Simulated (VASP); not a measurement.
Level of theory: PBE GGA, VASP's PBE PAW potentials (set 64) (plane waves; VASP 6.6.1).

VASP ran on this input.

**POSCAR**
```
SnTe
1
   -0.0000000000     3.2036130379     3.2036130379
    3.2036130379    -0.0000000000     3.2036130379
    3.2036130379     3.2036130379    -0.0000000000
Sn Te
1 1
Direct
  0.0000000000   0.0000000000   0.0000000000
  0.5000000000   0.5000000000   0.5000000000
```

File KPOINTS:
```
Automatic mesh
0
Gamma
7 7 7
```

**INCAR**
```
ALGO  =  Normal
EDIFF  =  1E-6
EDIFFG  =  -0.01
ENCUT  =  480
GGA  =  PE
IBRION  =  2
ISIF  =  3
ISMEAR  =  0
LASPH  =  .True.
LCHARG  =  .False.
LMAXMIX  =  4
LREAL  =  .False.
LWAVE  =  .False.
NELM  =  100
NSW  =  60
PREC  =  Accurate
SIGMA  =  0.05
SYSTEM  =  SnTe
```

POTCAR, in this order: Sn_d Te (PBE.64 set). Program: vasp_std.

Output of the run:

### OSZICAR
```
       N       E                     dE             d eps       ncg     rms          rms(c)
DAV:   1     0.121878060083E+03    0.12188E+03   -0.95084E+03   566   0.154E+03
DAV:   2     0.298086377804E+01   -0.11890E+03   -0.11667E+03   596   0.368E+02
DAV:   3    -0.734746597297E+01   -0.10328E+02   -0.10246E+02   722   0.982E+01
DAV:   4    -0.762203832035E+01   -0.27457E+00   -0.27451E+00   610   0.175E+01
DAV:   5    -0.763360374153E+01   -0.11565E-01   -0.11565E-01   824   0.343E+00    0.414E+00
DAV:   6    -0.756670001063E+01    0.66904E-01   -0.17362E-01   696   0.308E+00    0.261E+00
DAV:   7    -0.756780156975E+01   -0.11016E-02   -0.55895E-02   658   0.130E+00    0.872E-01
DAV:   8    -0.756854496821E+01   -0.74340E-03   -0.70858E-03   620   0.797E-01    0.159E-01
DAV:   9    -0.756863144306E+01   -0.86475E-04   -0.65925E-04   738   0.272E-01    0.391E-02
DAV:  10    -0.756864771260E+01   -0.16270E-04   -0.84359E-05   578   0.807E-02    0.222E-02
DAV:  11    -0.756865521448E+01   -0.75019E-05   -0.39781E-05   632   0.517E-02    0.224E-02
DAV:  12    -0.756865493865E+01    0.27583E-06   -0.27027E-06   656   0.100E-02
   1 F= -.75686549E+01 E0= -.75686549E+01  d E =-.756865E+01
       N       E                     dE             d eps       ncg     rms          rms(c)
DAV:   1    -0.756905932822E+01   -0.40411E-03   -0.93614E-03   680   0.155E+00    0.116E-01
DAV:   2    -0.756872608031E+01    0.33325E-03   -0.56644E-04   680   0.400E-01    0.493E-02
DAV:   3    -0.756864697368E+01    0.79107E-04   -0.24893E-04   686   0.242E-01    0.101E-02
DAV:   4    -0.756864643021E+01    0.54347E-06   -0.62305E-06   594   0.264E-02
   2 F= -.75686464E+01 E0= -.75686464E+01  d E =0.850844E-05
       N       E                     dE             d eps       ncg     rms          rms(c)
DAV:   1    -0.756878918356E+01   -0.14221E-03   -0.29641E-03   680   0.880E-01    0.653E-02
DAV:   2    -0.756868523450E+01    0.10395E-03   -0.18243E-04   680   0.226E-01    0.283E-02
DAV:   3    -0.756865905976E+01    0.26175E-04   -0.79926E-05   686   0.137E-01    0.563E-03
DAV:   4    -0.756865751672E+01    0.15430E-05   -0.19598E-06   422   0.150E-02    0.477E-03
DAV:   5    -0.756865621774E+01    0.12990E-05   -0.30454E-07   280   0.507E-03    0.104E-03
DAV:   6    -0.756865619015E+01    0.27586E-07   -0.76727E-08   280   0.418E-03
   3 F= -.75686562E+01 E0= -.75686562E+01  d E =-.125150E-05
```

OUTCAR:
```
------------------------ aborting loop because EDIFF is reached ----------------------------------------
  FORCE on cell =-STRESS in cart. coord.  units (eV):
  Direction    XX          YY          ZZ          XY          YZ          ZX
  --------------------------------------------------------------------------------------
  Total        0.0041336      0.0041336      0.0041336      0.0000000      0.0000000      0.0000000
  in kB        0.1007829      0.1007829      0.1007829      0.0000000      0.0000000      0.0000000
  external PRESSURE =       0.1007829 kB  Pullay stress =       0.0000000 kB
  volume of cell :       65.71
      direct lattice vectors                 reciprocal lattice vectors
     0.000000000  3.202876082  3.202876082    -0.156109692  0.156109692  0.156109692
     3.202876082  0.000000000  3.202876082     0.156109692 -0.156109692  0.156109692
     3.202876082  3.202876082  0.000000000     0.156109692  0.156109692 -0.156109692
 POSITION                                       TOTAL-FORCE (eV/Angst)
 -----------------------------------------------------------------------------------
      0.00000      0.00000      0.00000        -0.000000     -0.000000     -0.000000
      3.20288      3.20288      3.20288         0.000000      0.000000      0.000000
 -----------------------------------------------------------------------------------
    total drift:                                0.000000     -0.000000     -0.000000
  FREE ENERGIE OF THE ION-ELECTRON SYSTEM (eV)
  ---------------------------------------------------
  free  energy   TOTEN  =        -7.5686561902 eV

  energy  without entropy=       -7.5686561902  energy(sigma->0) =       -7.56865619

 reached required accuracy - stopping structural energy minimisation
```
(Selected blocks of OUTCAR.)

CONTCAR:
```
SnTe
   1.00000000000000
     0.0000000000000000    3.2028760821463362    3.2028760821463362
     3.2028760821463362    0.0000000000000000    3.2028760821463362
     3.2028760821463362    3.2028760821463362    0.0000000000000000
  Sn              Te
     1     1
Direct
     0.0000000000000000    0.0000000000000000    0.0000000000000000
     0.5000000000000000    0.5000000000000000    0.5000000000000000
```

**OUTCAR**
```
 val. band max:        6.0698519831   @ k =   0.4286   0.0000   0.0000

 cond. band min:       6.7335297783   @ k =   0.4286   0.0000   0.0000


 Fermi energy:         6.3217593292

 k-point     1 :       0.0000    0.0000    0.0000
  band No.  band energies     occupation
      1     -15.5338      2.00000
      2     -15.5338      2.00000
      3     -15.5305      2.00000
      4     -15.5305      2.00000
      5     -15.5305      2.00000
      6      -6.0970      2.00000
      7       1.4886      2.00000
      8       4.3407      2.00000
      9       4.3407      2.00000
     10       4.3407      2.00000
     11       9.5986      0.00000
     12       9.5986      0.00000
     13       9.5986      0.00000
     14      11.1932      0.00000

 k-point     2 :       0.1429    0.0000    0.0000
  band No.  band energies     occupation
      1     -15.5344      2.00000
      2     -15.5344      2.00000
      3     -15.5302      2.00000
      4     -15.5295      2.00000
      5     -15.5295      2.00000
      6      -5.9388      2.00000
      7       0.7498      2.00000
      8       4.3715      2.00000
      9       4.3715      2.00000
     10       4.8351      2.00000
     11       8.8266      0.00000
     12       8.8266      0.00000
     13       8.8379      0.00000
     14      11.1490      0.00000

 k-point     3 :       0.2857    0.0000    0.0000
  band No.  band energies     occupation
      1     -15.5362      2.00000
      2     -15.5362      2.00000
      3     -15.5296      2.00000
      4     -15.5271      2.00000
      5     -15.5271      2.00000
      6      -5.5094      2.00000
      7      -0.5585      2.00000
      8       4.4805      2.00000
      9       4.4805      2.00000
     10       5.5178      2.00000
     11       7.6679      0.00000
     12       7.6682      0.00000
     13       7.6682      0.00000
     14      11.7871      0.00000

 k-point     4 :       0.4286    0.0000    0.0000
  band No.  band energies     occupation
...
```

Unless said otherwise, spin-orbit coupling is left out, though it shifts the bands of the heavy elements here. The band edges printed are only those on the 7×7×7 mesh, which misses the L point. SnTe's narrow gap lies at or near L, so the gap read from these edges is too wide.

The compound is SnTe in the rock salt structure, which distorts at low temperature. This run relaxes it. Symmetry was kept, so distortions that lower it aren't found. The start is the result of an earlier pass.
